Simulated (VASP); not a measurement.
A convergence study with VASP on Mg$_{2}$Si (space group no. 225 when undisturbed): a few settings are varied, all else stays as given below, so the limit is that of these other settings. One atom is moved off its site, so that forces are finite.

```yaml
crystal:
  lattice:
    - [0.00000, 3.16547, 3.16547]
    - [3.16547, 0.00000, 3.16547]
    - [3.16547, 3.16547, 0.00000]
  atoms:
    - { symbol: Mg, position: [0.25000, 0.25000, 0.25000] }
    - { symbol: Mg, position: [0.75000, 0.75000, 0.75000] }
    - { symbol: Si, position: [0.00790, 0.00790, 0.99210] }
```

These are LDA (Ceperley-Alder, Perdew-Zunger), VASP's LDA PAW potentials (set 64) (plane waves; VASP) values and carry that method's errors. The last row used: 300 eV cut-off, 7×7×7 Γ-centred mesh, Fermi-Dirac smearing of 0.010 eV, potentials Mg Si.

| setting | pressure (GPa) | irreducible k-points |
|---|---|---|
| NBANDS = 4 | -2.13 | 40 |
| NBANDS = 5 | -2.14 | 40 |
| NBANDS = 6 | -2.14 | 40 |
| NBANDS = 7 | -2.14 | 40 |
| NBANDS = 8 | -2.14 | 40 |
| NBANDS = 10 | -2.14 | 40 |
| NBANDS = 14 | -2.14 | 40 |
| NBANDS = 20 | -2.14 | 40 |
| NBANDS = 36 | -2.14 | 40 |

VASP warned of too few bands at NBANDS = 4, where the valence electrons fill every band and none is left empty. The pressure is still almost the same as with more bands, since empty bands add nothing to the density of an insulator.

Left out are rungs that failed or repeat a setting and relaxations that didn't move; long series are thinned to 24 rows.

The cell was not relaxed at this level. Its lattice is still face-centred cubic, but the moved Si atom lowers the space group to no. 107.
